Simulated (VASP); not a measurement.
## XPS shifts in Mg3W7

Which atoms of Mg3W7 bind their core electrons more tightly, and does the hole change the order?

Method: PBE; plane waves and PAW (Mg, W), in the first sound run; inputs show where later runs differ, in VASP 6.6.1.

## Step 1: The structure

The cell holds 20 atoms: 6 Mg and 14 W. Cell: a = 6.340 Å, b = 6.340 Å, c = 20.340 Å, α = 90.0°, β = 90.0°, γ = 90.0°. It derives from W. Mg replaces host atoms (three quarters in the top layer, both faces). Regions: layer 1, 4 atoms (1 W and 3 Mg); layer 2, 4 atoms (4 W); layer 3, 4 atoms (4 W); other layers, 8 atoms (5 W and 3 Mg). Vacuum lies along c.

## Step 2: Relaxation

The free atoms are relaxed first inside the given cell, which is kept (ISIF = 0), since local probes depend on the positions.

The input, INCAR:

```
SYSTEM = Mg3W7
PREC = Normal
ENCUT = 330
EDIFF = 1E-05
NELM = 100
ISMEAR = 0
SIGMA = 0.1
LREAL = Auto
ALGO = Fast
GGA = PE
NBANDS = 68
LASPH = .TRUE.
LWAVE = .FALSE.
LCHARG = .FALSE.
NCORE = 8
IBRION = 2
NSW = 50
ISIF = 0
EDIFFG = -0.05
```

The input, POSCAR:

```
Mg3W7
1.0
    6.3400000000      0.0000000000      0.0000000000
    0.0000000000      6.3400000000      0.0000000000
    0.0000000000      0.0000000000     20.3400000000
Mg W
6 14
Selective dynamics
Direct
    0.0000000000      0.0000000000      0.6558505410  T T T
    0.5000000000      0.0000000000      0.6558505410  T T T
    0.0000000000      0.5000000000      0.6558505410  T T T
    0.0000000000      0.0000000000      0.3441494590  T T T
    0.5000000000      0.0000000000      0.3441494590  T T T
    0.0000000000      0.5000000000      0.3441494590  T T T
    0.5000000000      0.5000000000      0.6558505410  T T T
    0.2500000000      0.2500000000      0.5779252700  T T T
    0.7500000000      0.2500000000      0.5779252700  T T T
    0.2500000000      0.7500000000      0.5779252700  T T T
    0.7500000000      0.7500000000      0.5779252700  T T T
    0.0000000000      0.0000000000      0.5000000000  F F F
    0.5000000000      0.0000000000      0.5000000000  F F F
    0.0000000000      0.5000000000      0.5000000000  F F F
    0.5000000000      0.5000000000      0.5000000000  F F F
    0.2500000000      0.2500000000      0.4220747300  T T T
    0.7500000000      0.2500000000      0.4220747300  T T T
    0.2500000000      0.7500000000      0.4220747300  T T T
    0.7500000000      0.7500000000      0.4220747300  T T T
    0.5000000000      0.5000000000      0.3441494590  T T T
```

The input, KPOINTS:

```
Automatic mesh
0
Gamma
3 3 1
0 0 0
```

PAW data sets: Mg and W (PBE family, release 64).

Command:

```bash
> mpirun -np 8 vasp_std
```

The log of the run:

```text
[banner, memory and clock lines left out]
running    8 mpi-ranks, on    1 nodes
 distrk:  each k-point on    8 cores,    1 groups
 distr:  one band on    8 cores,    1 groups

 POSCAR found type information on POSCAR MgW
 POSCAR found :  2 types and      20 ions
|                                                                             |
|           W    W    AA    RRRRR   N    N  II  N    N   GGGG   !!!           |
|           W    W   A  A   R    R  NN   N  II  NN   N  G    G  !!!           |
|           W    W  A    A  R    R  N N  N  II  N N  N  G       !!!           |
|           W WW W  AAAAAA  RRRRR   N  N N  II  N  N N  G  GGG   !            |
|           WW  WW  A    A  R   R   N   NN  II  N   NN  G    G                |
|           W    W  A    A  R    R  N    N  II  N    N   GGGG   !!!           |
|                                                                             |
|     For optimal performance we recommend to set                             |
|       NCORE = 2 up to number-of-cores-per-socket                            |
|     NCORE specifies how many cores store one orbital (NPAR=cpu/NCORE).      |
|     This setting can greatly improve the performance of VASP for DFT.       |
|     The default, NCORE=1 might be grossly inefficient on modern             |
|     multi-core architectures or massively parallel machines. Do your        |
|     Unfortunately you need to use the default for GW and RPA                |
|     calculations (for HF NCORE is supported but not extensively tested      |
|     yet).                                                                   |
|                                                                             |

 LDA part: xc-table for (Slater+PW92), standard interpolation
 POSCAR, INCAR and KPOINTS ok, starting setup
 FFT: planning ... GRIDC
 FFT: planning ... GRID_SOFT
 FFT: planning ... GRID
 WAVECAR not read
 entering main loop
       N       E                     dE             d eps       ncg     rms          rms(c)
DAV:   1     0.351994490625E+03    0.35199E+03   -0.25935E+04   408   0.761E+02
DAV:   2    -0.129433834863E+03   -0.48143E+03   -0.43560E+03   576   0.183E+02
DAV:   3    -0.189869595059E+03   -0.60436E+02   -0.57708E+02   496   0.646E+01
DAV:   4    -0.194073150206E+03   -0.42036E+01   -0.41302E+01   640   0.165E+01
DAV:   5    -0.194231955423E+03   -0.15881E+00   -0.15830E+00   664   0.320E+00    0.691E+01
RMM:   6    -0.186489859190E+03    0.77421E+01   -0.51444E+01   446   0.147E+01    0.328E+01
RMM:   7    -0.196930532594E+03   -0.10441E+02   -0.53460E+01   444   0.162E+01    0.201E+01
RMM:   8    -0.178024236843E+03    0.18906E+02   -0.16541E+01   414   0.131E+01    0.699E+00
RMM:   9    -0.178349421099E+03   -0.32518E+00   -0.72905E+00   477   0.534E+00    0.408E+00
RMM:  10    -0.178425146053E+03   -0.75725E-01   -0.92915E-01   516   0.213E+00    0.406E+00
RMM:  11    -0.178494723353E+03   -0.69577E-01   -0.24618E-01   455   0.115E+00    0.339E+00
RMM:  12    -0.178462557830E+03    0.32166E-01   -0.92909E-02   442   0.775E-01    0.175E+00
RMM:  13    -0.178415511536E+03    0.47046E-01   -0.67380E-02   429   0.620E-01    0.124E+00
RMM:  14    -0.178394965092E+03    0.20546E-01   -0.48765E-02   519   0.390E-01    0.989E-01
RMM:  15    -0.178381435939E+03    0.13529E-01   -0.41965E-02   508   0.319E-01    0.493E-01
RMM:  16    -0.178380733012E+03    0.70293E-03   -0.85347E-03   527   0.167E-01    0.238E-01
RMM:  17    -0.178381741833E+03   -0.10088E-02   -0.12403E-02   501   0.177E-01    0.186E-01
RMM:  18    -0.178380994146E+03    0.74769E-03   -0.15029E-03   445   0.986E-02    0.179E-01
RMM:  19    -0.178380328314E+03    0.66583E-03   -0.98564E-04   439   0.671E-02    0.775E-02
RMM:  20    -0.178380196789E+03    0.13152E-03   -0.93368E-04   471   0.517E-02    0.464E-02
RMM:  21    -0.178380513649E+03   -0.31686E-03   -0.50561E-04   493   0.364E-02    0.600E-02
RMM:  22    -0.178380595131E+03   -0.81482E-04   -0.69516E-05   353   0.219E-02    0.449E-02
RMM:  23    -0.178380671337E+03   -0.76206E-04   -0.92430E-05   365   0.162E-02    0.263E-02
RMM:  24    -0.178380911163E+03   -0.23983E-03   -0.29141E-04   490   0.270E-02    0.354E-02
RMM:  25    -0.178380979437E+03   -0.68275E-04   -0.15555E-05   265   0.114E-02    0.247E-02
RMM:  26    -0.178381008345E+03   -0.28907E-04   -0.14804E-05   273   0.785E-03    0.127E-02
RMM:  27    -0.178381029139E+03   -0.20794E-04   -0.18101E-05   285   0.767E-03    0.424E-03
RMM:  28    -0.178381035525E+03   -0.63862E-05   -0.74485E-06   242   0.552E-03
   1 F= -.17838104E+03 E0= -.17834167E+03  d E =-.178381E+03
 curvature:   0.00 expect dE= 0.000E+00 dE for cont linesearch  0.000E+00
 trial: gam= 0.00000 g(F)=  0.216E+01 g(S)=  0.000E+00 ort = 0.000E+00 (trialstep = 0.100E+01)
 search vector abs. value=  0.216E+01
 bond charge predicted
       N       E                     dE             d eps       ncg     rms          rms(c)
DAV:   1    -0.179636751979E+03   -0.12557E+01   -0.22620E+02   408   0.415E+01    0.499E+00
RMM:   2    -0.179784116843E+03   -0.14736E+00   -0.31968E+00   412   0.591E+00    0.369E+00
RMM:   3    -0.179785491289E+03   -0.13744E-02   -0.53271E-01   448   0.241E+00    0.274E+00
RMM:   4    -0.179795840205E+03   -0.10349E-01   -0.27992E-01   453   0.125E+00    0.116E+00
RMM:   5    -0.179783114882E+03    0.12725E-01   -0.92661E-02   434   0.851E-01    0.573E-01
RMM:   6    -0.179779771540E+03    0.33433E-02   -0.31477E-02   479   0.476E-01    0.188E-01
RMM:   7    -0.179779554792E+03    0.21675E-03   -0.75466E-03   473   0.210E-01    0.110E-01
RMM:   8    -0.179779764887E+03   -0.21010E-03   -0.19130E-03   543   0.906E-02    0.593E-02
RMM:   9    -0.179779829681E+03   -0.64793E-04   -0.32198E-04   497   0.365E-02    0.300E-02
RMM:  10    -0.179779866785E+03   -0.37105E-04   -0.79508E-05   359   0.174E-02    0.108E-02
RMM:  11    -0.179779881083E+03   -0.14298E-04   -0.16833E-05   271   0.988E-03    0.692E-03
RMM:  12    -0.179779894523E+03   -0.13440E-04   -0.92829E-06   266   0.733E-03    0.297E-03
RMM:  13    -0.179779902774E+03   -0.82503E-05   -0.55559E-06   260   0.552E-03
   2 F= -.17977990E+03 E0= -.17975100E+03  d E =-.139887E+01
[...]
3 F= -.17986688E+03 E0= -.17983958E+03  d E =-.148584E+01
[...]
4 F= -.18004296E+03 E0= -.18001672E+03  d E =-.176083E+00
[...]
5 F= -.18008389E+03 E0= -.18005839E+03  d E =-.217014E+00
[...]
6 F= -.18012511E+03 E0= -.18010192E+03  d E =-.412212E-01
[...]
7 F= -.18012877E+03 E0= -.18010587E+03  d E =-.448849E-01
[...]
8 F= -.18015125E+03 E0= -.18012804E+03  d E =-.224754E-01
 trial-energy change:   -0.022475  1 .order   -0.022523   -0.032014   -0.013031
 step:   2.2299(harm=  2.2299)  dis= 0.04295  next Energy=  -180.155770 (dE=-0.270E-01)
 bond charge predicted
       N       E                     dE             d eps       ncg     rms          rms(c)
DAV:   1    -0.180156429056E+03   -0.51797E-02   -0.78438E-01   408   0.247E+00    0.312E-01
RMM:   2    -0.180156612496E+03   -0.18344E-03   -0.95973E-03   413   0.351E-01    0.303E-01
RMM:   3    -0.180156178422E+03    0.43407E-03   -0.23876E-03   455   0.153E-01    0.178E-01
RMM:   4    -0.180156210246E+03   -0.31824E-04   -0.10470E-03   440   0.908E-02    0.857E-02
RMM:   5    -0.180156163101E+03    0.47145E-04   -0.36496E-04   440   0.541E-02    0.272E-02
RMM:   6    -0.180156158152E+03    0.49490E-05   -0.17930E-04   470   0.288E-02    0.123E-02
RMM:   7    -0.180156160159E+03   -0.20063E-05   -0.27452E-05   295   0.143E-02
   9 F= -.18015616E+03 E0= -.18013272E+03  d E =-.273856E-01
 curvature:  -1.84 expect dE=-0.114E-02 dE for cont linesearch -0.239E-04
 trial: gam=-0.01732 g(F)=  0.618E-03 g(S)=  0.000E+00 ort = 0.721E-03 (trialstep = 0.150E+01)
 search vector abs. value=  0.605E-03
 reached required accuracy - stopping structural energy minimisation
```

The job ended after 87 s (8 MPI ranks of AMD EPYC 7R13 (Zen 3), shared host; peak memory 0.89 GiB).

Lines that name or quote the potential files are left out of all logs, and their timing lines are given in words.

From OUTCAR (step 2):

```text
ion  position               nearest neighbor table
   1  0.000  0.000  0.656-   8 2.75   9 2.75  10 2.75  11 2.75   2 3.17   3 3.17   3 3.17   2 3.17
                            12 3.17
   2  0.500  0.000  0.656-   8 2.75   9 2.75  10 2.75  11 2.75   1 3.17   7 3.17   7 3.17   1 3.17
                            13 3.17
   3  0.000  0.500  0.656-   8 2.75   9 2.75  10 2.75  11 2.75   1 3.17   7 3.17   1 3.17   7 3.17
                            14 3.17
   4  0.000  0.000  0.344-  16 2.75  17 2.75  18 2.75  19 2.75   5 3.17   6 3.17   6 3.17   5 3.17
                            12 3.17
   5  0.500  0.000  0.344-  16 2.75  17 2.75  18 2.75  19 2.75   4 3.17  20 3.17  20 3.17   4 3.17
                            13 3.17
   6  0.000  0.500  0.344-  16 2.75  17 2.75  18 2.75  19 2.75   4 3.17  20 3.17   4 3.17  20 3.17
                            14 3.17
   7  0.500  0.500  0.656-   8 2.75   9 2.75  10 2.75  11 2.75   2 3.17   3 3.17   2 3.17   3 3.17
                            15 3.17
   8  0.250  0.250  0.578-  12 2.75  13 2.75  14 2.75  15 2.75   1 2.75   2 2.75   3 2.75   7 2.75
                            16 3.17  10 3.17   9 3.17  10 3.17   9 3.17
   9  0.750  0.250  0.578-  12 2.75  13 2.75  14 2.75  15 2.75   1 2.75   2 2.75   3 2.75   7 2.75
                            17 3.17  11 3.17   8 3.17  11 3.17   8 3.17
  10  0.250  0.750  0.578-  12 2.75  13 2.75  14 2.75  15 2.75   1 2.75   2 2.75   3 2.75   7 2.75
                            18 3.17  11 3.17   8 3.17   8 3.17  11 3.17
  11  0.750  0.750  0.578-  12 2.75  13 2.75  14 2.75  15 2.75   1 2.75   2 2.75   3 2.75   7 2.75
                            19 3.17  10 3.17   9 3.17   9 3.17  10 3.17
  12  0.000  0.000  0.500-   8 2.75   9 2.75  10 2.75  11 2.75  16 2.75  17 2.75  18 2.75  19 2.75
                            13 3.17  14 3.17  14 3.17  13 3.17   1 3.17   4 3.17
  13  0.500  0.000  0.500-   8 2.75   9 2.75  10 2.75  11 2.75  16 2.75  17 2.75  18 2.75  19 2.75
                            12 3.17  15 3.17  15 3.17  12 3.17   2 3.17   5 3.17
  14  0.000  0.500  0.500-   8 2.75   9 2.75  10 2.75  11 2.75  16 2.75  17 2.75  18 2.75  19 2.75
                            12 3.17  15 3.17  12 3.17  15 3.17   3 3.17   6 3.17
  15  0.500  0.500  0.500-   8 2.75   9 2.75  10 2.75  11 2.75  16 2.75  17 2.75  18 2.75  19 2.75
                            13 3.17  14 3.17  13 3.17  14 3.17   7 3.17  20 3.17
  16  0.250  0.250  0.422-  12 2.75  13 2.75  14 2.75  15 2.75   5 2.75   6 2.75   4 2.75  20 2.75
                             8 3.17  18 3.17  17 3.17  18 3.17  17 3.17
  17  0.750  0.250  0.422-  12 2.75  13 2.75  14 2.75  15 2.75   5 2.75   6 2.75   4 2.75  20 2.75
                             9 3.17  19 3.17  16 3.17  19 3.17  16 3.17
  18  0.250  0.750  0.422-  12 2.75  13 2.75  14 2.75  15 2.75   5 2.75   6 2.75   4 2.75  20 2.75
                            10 3.17  19 3.17  16 3.17  16 3.17  19 3.17
  19  0.750  0.750  0.422-  12 2.75  13 2.75  14 2.75  15 2.75   5 2.75   6 2.75   4 2.75  20 2.75
                            11 3.17  18 3.17  17 3.17  17 3.17  18 3.17
  20  0.500  0.500  0.344-  16 2.75  17 2.75  18 2.75  19 2.75   5 3.17   6 3.17   5 3.17   6 3.17
                            15 3.17

  LATTYP: Found a simple tetragonal cell.
 ALAT       =     6.3400000000
 C/A-ratio  =     3.2082018927

 Subroutine GETGRP returns: Found 16 space group operations
 (whereof 16 operations were pure point group operations)

The static configuration has the point symmetry D_4h.

 Found      3 irreducible k-points:

   k-points           NKPTS =      3   k-points in BZ     NKDIM =      3   number of bands    NBANDS=     68

   dimension x,y,z NGX =    28 NGY =   28 NGZ =   90
   dimension x,y,z NGXF=    56 NGYF=   56 NGZF=  180

   ENCUT  =  330.0 eV  24.25 Ry    4.92 a.u.   9.39  9.39 30.13*2*pi/ulx,y,z

   NELECT =      96.0000    total number of electrons

 k-points in reciprocal lattice and weights: Automatic mesh
   0.00000000  0.00000000  0.00000000       0.111
   0.33333333  0.00000000  0.00000000       0.444
   0.33333333  0.33333333  0.00000000       0.444

 average (electrostatic) potential at core
       1 -40.6854       2 -40.6340       3 -40.6340       4 -40.6854       5 -40.6340
       6 -40.6340       7 -44.7416       8 -44.7362       9 -44.7362      10 -44.7362
      11 -44.7362      12 -44.8195      13 -44.6578      14 -44.6578      15 -44.7835
      16 -44.7362      17 -44.7362      18 -44.7362      19 -44.7362      20 -44.7416

 E-fermi :   0.6991

 k-point     1 :       0.0000    0.0000    0.0000
  band No.  band energies     occupation
    ...
     40      -0.0889      2.00000
     41      -0.0889      2.00000
     42       0.2668      2.00000
     43       0.2668      2.00000
     44       0.6251      1.70462
     45       0.7505      0.46662
     46       0.7505      0.46662
     47       0.9070      0.00327
     48       0.9070      0.00327
     49       0.9562      0.00028
    ...

 k-point     2 :       0.3333    0.0000    0.0000
  band No.  band energies     occupation
    ...
     44       0.0766      2.00000
     45       0.1438      2.00000
     46       0.1761      2.00000
     47       0.2716      2.00000
     48       0.5918      1.87062
     49       0.9959      0.00003
     50       1.0121      0.00001
     51       1.0818      0.00000
     52       1.1831      0.00000
     53       1.3132      0.00000
    ...

 k-point     3 :       0.3333    0.3333    0.0000
  band No.  band energies     occupation
    ...
     45      -0.1899      2.00000
     46      -0.0443      2.00000
     47       0.2146      2.00000
     48       0.2423      2.00000
     49       0.6170      1.75434
     50       0.7930      0.18412
     51       0.8528      0.02972
     52       1.0856      0.00000
     53       1.1856      0.00000
     54       1.5948      0.00000
    ...

  energy-cutoff  :      330.00
  volume of cell :      817.58
      direct lattice vectors                 reciprocal lattice vectors
     6.340000000  0.000000000  0.000000000     0.157728707  0.000000000  0.000000000
     0.000000000  6.340000000  0.000000000     0.000000000  0.157728707  0.000000000
     0.000000000  0.000000000 20.340000000     0.000000000  0.000000000  0.049164208

 POSITION                                       TOTAL-FORCE (eV/Angst)
 -----------------------------------------------------------------------------------
      0.00000      0.00000     13.50117        -0.000000     -0.000000      0.035311
      3.17000      0.00000     13.55155        -0.000000     -0.000000     -0.000790
      0.00000      3.17000     13.55155        -0.000000     -0.000000     -0.000790
      0.00000      0.00000      6.83883        -0.000000     -0.000000     -0.035311
      3.17000      0.00000      6.78845        -0.000000     -0.000000      0.000790
      0.00000      3.17000      6.78845        -0.000000     -0.000000      0.000790
      3.17000      3.17000     13.08472        -0.000000     -0.000000     -0.028941
      1.59381      1.59381     11.72819         0.020742      0.020742     -0.014832
      4.74619      1.59381     11.72819        -0.020742      0.020742     -0.014832
      1.59381      4.74619     11.72819         0.020742     -0.020742     -0.014832
      4.74619      4.74619     11.72819        -0.020742     -0.020742     -0.014832
      0.00000      0.00000     10.17000        -0.000000     -0.000000      0.000000
      3.17000      0.00000     10.17000        -0.000000     -0.000000      0.000000
      0.00000      3.17000     10.17000        -0.000000     -0.000000      0.000000
      3.17000      3.17000     10.17000        -0.000000     -0.000000      0.000000
      1.59381      1.59381      8.61181         0.020742      0.020742      0.014832
      4.74619      1.59381      8.61181        -0.020742      0.020742      0.014832
      1.59381      4.74619      8.61181         0.020742     -0.020742      0.014832
      4.74619      4.74619      8.61181        -0.020742     -0.020742      0.014832
      3.17000      3.17000      7.25528        -0.000000     -0.000000      0.028941
 -----------------------------------------------------------------------------------
    total drift:                                0.000000      0.000000     -0.000000

  FREE ENERGIE OF THE ION-ELECTRON SYSTEM (eV)
  ---------------------------------------------------
  free  energy   TOTEN  =      -180.1561601585 eV

  energy  without entropy=     -180.1092742173  energy(sigma->0) =     -180.13271719

 reached required accuracy - stopping structural energy minimisation
```

CONTCAR:

```
Mg3W7
   1.00000000000000
     6.3399999999999999    0.0000000000000000    0.0000000000000000
     0.0000000000000000    6.3399999999999999    0.0000000000000000
     0.0000000000000000    0.0000000000000000   20.3399999999999999
  Mg              W
     6    14
Selective dynamics
Direct
     0.0000000000000000    0.0000000000000000    0.6637743915001046   T   T   T
     0.5000000000000000    0.0000000000000000    0.6662510941771621   T   T   T
     0.0000000000000000    0.5000000000000000    0.6662510941771621   T   T   T
     0.0000000000000000    0.0000000000000000    0.3362256084998952   T   T   T
     0.5000000000000000    0.0000000000000000    0.3337489058228378   T   T   T
     0.0000000000000000    0.5000000000000000    0.3337489058228378   T   T   T
     0.5000000000000000    0.5000000000000000    0.6432997248445842   T   T   T
     0.2513891472900074    0.2513891472900074    0.5766072295276603   T   T   T
     0.7486108527099927    0.2513891472900074    0.5766072295276603   T   T   T
     0.2513891472900074    0.7486108527099927    0.5766072295276603   T   T   T
     0.7486108527099927    0.7486108527099927    0.5766072295276603   T   T   T
     0.0000000000000000    0.0000000000000000    0.5000000000000000   F   F   F
     0.5000000000000000    0.0000000000000000    0.5000000000000000   F   F   F
     0.0000000000000000    0.5000000000000000    0.5000000000000000   F   F   F
     0.5000000000000000    0.5000000000000000    0.5000000000000000   F   F   F
     0.2513891472900074    0.2513891472900074    0.4233927704723395   T   T   T
     0.7486108527099927    0.2513891472900074    0.4233927704723395   T   T   T
     0.2513891472900074    0.7486108527099927    0.4233927704723395   T   T   T
     0.7486108527099927    0.7486108527099927    0.4233927704723395   T   T   T
     0.5000000000000000    0.5000000000000000    0.3567002751554159   T   T   T
```

The data set W keeps the semicore shell frozen, which is cheaper and a little less accurate. The run keeps the 16 symmetry operations of its start, so it cannot find a distortion of lower symmetry.

(Part 1 of 4 ends here.)

[Lines on the potential files, build, host, timing and source positions are cut from VASP's logs without a mark.]

[Logs are printed without paths, hosts, clocks, repeated set-up lines and the standing remarks that a program may print on its own settings, such as how far it seeks lower states.]

[Hosts, paths, dates, database ids (printed as entryN), source tags and the programs' standing remarks are cut or masked in the printed files.]
